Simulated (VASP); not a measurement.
OSZICAR of a VASP phonon run on Mg2Sn by finite displacements (step 1 is the undisplaced cell, and in each later step one atom is moved by 0.015 Å):

**OSZICAR**
```
       N       E                     dE             d eps       ncg     rms          rms(c)
DAV:   1     0.115952647902E+04    0.11595E+04   -0.54472E+04   696   0.153E+03
DAV:   2     0.110629785877E+03   -0.10489E+04   -0.10247E+04   696   0.410E+02
DAV:   3    -0.583257122183E+02   -0.16896E+03   -0.16210E+03   790   0.168E+02
DAV:   4    -0.689010119585E+02   -0.10575E+02   -0.10437E+02   808   0.443E+01
DAV:   5    -0.692278989737E+02   -0.32689E+00   -0.32653E+00   858   0.766E+00    0.966E+00
DAV:   6    -0.670748815628E+02    0.21530E+01   -0.25943E+00   786   0.307E+00    0.526E+00
DAV:   7    -0.664451542251E+02    0.62973E+00   -0.23246E+00   766   0.413E+00    0.114E+00
DAV:   8    -0.664447292809E+02    0.42494E-03   -0.20408E-01   760   0.200E+00    0.484E-01
DAV:   9    -0.664441497124E+02    0.57957E-03   -0.22076E-02   780   0.675E-01    0.156E-01
DAV:  10    -0.664435442483E+02    0.60546E-03   -0.22430E-03   912   0.149E-01    0.417E-02
DAV:  11    -0.664435412835E+02    0.29648E-05   -0.37330E-04   834   0.776E-02    0.264E-02
DAV:  12    -0.664435410471E+02    0.23645E-06   -0.38362E-05   768   0.242E-02    0.149E-02
DAV:  13    -0.664435375026E+02    0.35444E-05   -0.18599E-05   762   0.149E-02    0.366E-03
DAV:  14    -0.664435377729E+02   -0.27022E-06   -0.18889E-06   808   0.548E-03    0.125E-03
DAV:  15    -0.664435377203E+02    0.52556E-07   -0.44901E-08   410   0.986E-04
   1 F= -.66443538E+02 E0= -.66443640E+02  d E =0.308068E-03
 Found     2 degrees of freedom:
       N       E                     dE             d eps       ncg     rms          rms(c)
DAV:   1    -0.664431034874E+02    0.43429E-03   -0.92182E-03  1726   0.277E-01    0.292E-02
DAV:   2    -0.664431358499E+02   -0.32363E-04   -0.41069E-04  1904   0.111E-01    0.130E-02
DAV:   3    -0.664431363769E+02   -0.52696E-06   -0.31217E-05  1526   0.365E-02    0.823E-03
DAV:   4    -0.664431364189E+02   -0.42070E-07   -0.41284E-06  1840   0.109E-02    0.278E-03
DAV:   5    -0.664431365647E+02   -0.14576E-06   -0.10397E-06  1572   0.775E-03    0.101E-03
DAV:   6    -0.664431365700E+02   -0.53242E-08   -0.23421E-07  1010   0.240E-03
   2 F= -.66443137E+02 E0= -.66443239E+02  d E =0.307005E-03
       N       E                     dE             d eps       ncg     rms          rms(c)
DAV:   1    -0.664430330949E+02    0.10347E-03   -0.30609E-02  1440   0.433E-01    0.527E-02
DAV:   2    -0.664431343446E+02   -0.10125E-03   -0.13305E-03  1936   0.236E-01    0.257E-02
DAV:   3    -0.664431349504E+02   -0.60578E-06   -0.10340E-04  1552   0.584E-02    0.135E-02
DAV:   4    -0.664431361600E+02   -0.12096E-05   -0.14975E-05  1704   0.179E-02    0.507E-03
DAV:   5    -0.664431365384E+02   -0.37841E-06   -0.25522E-06  1544   0.972E-03    0.249E-03
DAV:   6    -0.664431365615E+02   -0.23123E-07   -0.41831E-07  1266   0.496E-03
   3 F= -.66443137E+02 E0= -.66443239E+02  d E =0.307007E-03
       N       E                     dE             d eps       ncg     rms          rms(c)
DAV:   1    -0.664403524634E+02    0.27841E-02   -0.11185E+00  1110   0.245E+00    0.172E-01
DAV:   2    -0.664429515258E+02   -0.25991E-02   -0.27526E-02  1368   0.610E-01    0.606E-02
DAV:   3    -0.664429705466E+02   -0.19021E-04   -0.53496E-04  1416   0.114E-01    0.531E-02
DAV:   4    -0.664429616173E+02    0.89293E-05   -0.35711E-05  1344   0.449E-02    0.243E-02
DAV:   5    -0.664429614002E+02    0.21710E-06   -0.12852E-05  1304   0.270E-02    0.277E-03
DAV:   6    -0.664429616189E+02   -0.21871E-06   -0.33990E-06  1192   0.271E-02    0.118E-03
DAV:   7    -0.664429619149E+02   -0.29601E-06   -0.20060E-06  1296   0.698E-03    0.201E-03
DAV:   8    -0.664429618623E+02    0.52614E-07   -0.17062E-07   656   0.274E-03
   4 F= -.66442962E+02 E0= -.66443065E+02  d E =0.310478E-03
       N       E                     dE             d eps       ncg     rms          rms(c)
DAV:   1    -0.664331721968E+02    0.97897E-02   -0.39654E+00  1136   0.535E+00    0.331E-01
DAV:   2    -0.664429341168E+02   -0.97619E-02   -0.10592E-01  1328   0.128E+00    0.126E-01
DAV:   3    -0.664430210575E+02   -0.86941E-04   -0.30007E-03  1240   0.217E-01    0.985E-02
DAV:   4    -0.664429681878E+02    0.52870E-04   -0.23380E-04  1304   0.651E-02    0.468E-02
DAV:   5    -0.664429617084E+02    0.64794E-05   -0.39644E-05  1272   0.278E-02    0.810E-03
DAV:   6    -0.664429617240E+02   -0.15598E-07   -0.32769E-06  1368   0.933E-03    0.276E-03
DAV:   7    -0.664429618038E+02   -0.79777E-07   -0.32996E-07   904   0.117E-02
   5 F= -.66442962E+02 E0= -.66443065E+02  d E =0.310580E-03
```

### Question
Which electronic solver shows in the log?

### Answer
It is blocked Davidson (ALGO = Normal, or the opening steps of other solvers). The INCAR had ALGO = Normal.

### Question
Can the final energy be trusted as converged?

### Answer
Yes, as far as the electronic loop goes: the last changes in energy fall below EDIFF. It is the energy of a displaced cell, though, and that of Mg2Sn at rest is the one of step 1. The log doesn't test the k-mesh or cutoff. The settings were EDIFF = 1E-7, NELM = 100 (PBEsol GGA, plane waves, VASP's PBE PAW potentials (set 64)).

The cell is a supercell, built from Mg2Sn (antifluorite).
